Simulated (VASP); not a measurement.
Set up this calculation in VASP 6.6.1, as the native input.

```yaml
Task: relaxation of cell and atoms
Functional: LDA
Potentials_or_basis: VASP PAW LDA potentials, release 64 (W_sv, S, Se)
Cutoff: 600 eV
k_mesh: 12 × 12 × 1
Occupations: gaussian, width 0.03 eV
Spin: no spin polarisation
Further_INCAR_settings: ALGO = Normal; EDIFF = 1e-06; IBRION = 2; EDIFFG = -0.01; NSW = 90; ISIF = 3
```

The structure of WSeS lies in POSCAR:

```
WSeS
1.0
    3.5375667200      0.0000000000      0.0000000000
   -1.7687833600      3.0636226500      0.0000000000
    0.0000000000      0.0000000000     21.3211447300
W S Se
1 1 1
Direct
    0.0000000000      0.0000000000      0.5000000000
    0.3333333300      0.6666666700      0.5778838300
    0.3333333300      0.6666666700      0.4221161700
```

The cell was built by a generator and needn't be a form met in nature.

One way to write it, as run:

INCAR

```
PREC     = Accurate       # precision mode
ENCUT    = 600            # plane-wave cutoff, eV
EDIFF    = 1E-6           # SCF threshold, eV
ISMEAR   = 0              # smearing method
SIGMA    = 0.03           # smearing width, eV
LREAL    = F              # projectors in reciprocal space
LASPH    = T              # aspherical terms in the spheres
NELM     = 80             # most SCF steps
ALGO     = Normal         # electronic algorithm
ISIF     = 3              # what is computed and relaxed
LWAVE    = F              # write WAVECAR
LCHARG   = F              # write CHGCAR
IBRION   = 2              # ionic algorithm
NSW      = 90             # ionic steps
EDIFFG   = -0.01          # ionic threshold
LATTICE_CONSTRAINTS= .TRUE. .TRUE. .FALSE.
```

KPOINTS

```
regular mesh
0
Gamma
  12 12 1
```

Potentials or basis: VASP PAW LDA potentials, release 64 (W_sv, S, Se).

Run with:

```sh
$ cat potpaw_LDA.64/W_sv/POTCAR potpaw_LDA.64/S/POTCAR potpaw_LDA.64/Se/POTCAR > POTCAR
$ mpirun -np 1 vasp_std > vasp.out
```

It gave:

```yaml
Relaxed_volume: 62.59 Å³/atom
Relaxed_cell: a = 3.189 Å, b = 3.189 Å, c = 21.321 Å, α = 90.00°, β = 90.00°, γ = 120.00°
Space_group_after_relaxing_to_0.05_Å: P3m1 (No. 156)
Energy_gained_by_relaxing: 463.1 meV/atom
Ionic_steps: 14
Largest_force_after_relaxing: 0.005 eV/Å
Band_gap_on_the_k_mesh: 1.83 eV, indirect (least direct gap 1.88 eV)
```

Caveat: the volume moved by over 15 % at a fixed basis, so the end points are rough; spin-orbit coupling is left out, which moves the levels of the heavy elements.

Run time: 6.1 min on 1 thread of Intel(R) Xeon(R) 6975P-C (Granite Rapids), on a shared host, peak memory 0.37 GiB.
